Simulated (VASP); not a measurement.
These are PBEsol GGA, VASP's PBE PAW potentials (set 64) (plane waves; VASP) values and carry that method's errors.

VASP input:

**POSCAR**
```
Mg2Sn
1.0
  0.0000000000   3.1926923130   3.1926923130
  3.1926923130   0.0000000000   3.1926923130
  3.1926923130   3.1926923130   0.0000000000
Mg Sn
2 1
direct
  0.2500000000   0.2500000000   0.2500000000
  0.7500000000   0.7500000000   0.7500000000
  0.0000000000   0.0000000000   0.0000000000
```

**KPOINTS**
```
Automatic
0
gamma
 8 8 8
```

**INCAR**
```
# general
SYSTEM   =  Mg2Sn
PREC     =  Accurate
ENCUT    =  500
LREAL    =  .False.
LASPH    =  .True.

# electronic loop
EDIFF    =  1E-6
NELM     =  100
ALGO     =  Normal
LMAXMIX  =  4

# smearing
ISMEAR   =  1
SIGMA    =  0.1

# functional
GGA      =  PS

# ions
IBRION   =  2
NSW      =  40
ISIF     =  3
EDIFFG   =  -0.02
PSTRESS  =  200

# output
LWAVE    =  .False.
LCHARG   =  .False.
```

POTCAR, in this order: Mg Sn_d (PBE.64 set). Program: vasp_std.

Energy and stress use the plane-wave basis of the starting cell. Unless said otherwise, spin-orbit coupling is left out, though it shifts the bands of the heavy elements here.

Task: What does the run give for the energy per atom (σ→0), volume per atom, band gap (on the k-mesh)?

Result: 
```
Property                                                    Result
------------------------  ----------------------------------------
energy per atom (σ→0)                               -2.487 eV/atom
band gap (on the k-mesh)  none (metal, semimetal or under 0.01 eV)
volume per atom                                      19.66 Å³/atom
```

OSZICAR:
```
...
DAV:   2    -0.777633047286E+01    0.13747E+01   -0.25570E+00   899   0.274E+01    0.301E+00
DAV:   3    -0.748194804222E+01    0.29438E+00   -0.84881E-01  1034   0.150E+01    0.597E-01
DAV:   4    -0.746349068688E+01    0.18457E-01   -0.39525E-02   894   0.245E+00    0.210E-01
DAV:   5    -0.746030533432E+01    0.31854E-02   -0.25071E-03  1140   0.624E-01    0.789E-02
DAV:   6    -0.745976611080E+01    0.53922E-03   -0.11023E-03   914   0.593E-01    0.304E-02
DAV:   7    -0.745972519666E+01    0.40914E-04   -0.52208E-05   969   0.125E-01    0.102E-02
DAV:   8    -0.745972525142E+01   -0.54761E-07   -0.31156E-06   751   0.295E-02
   3 F= -.97693818E-01 E0= -.97832657E-01  d E =-.207671E+00
```

The compound is Mg2Sn in the antifluorite structure. This run relaxes it under an external pressure of 20 GPa. F and E0 in the last line of OSZICAR therefore include the pressure-volume term, which the energy per atom in the table leaves out. Symmetry was kept, so distortions that lower it aren't found.
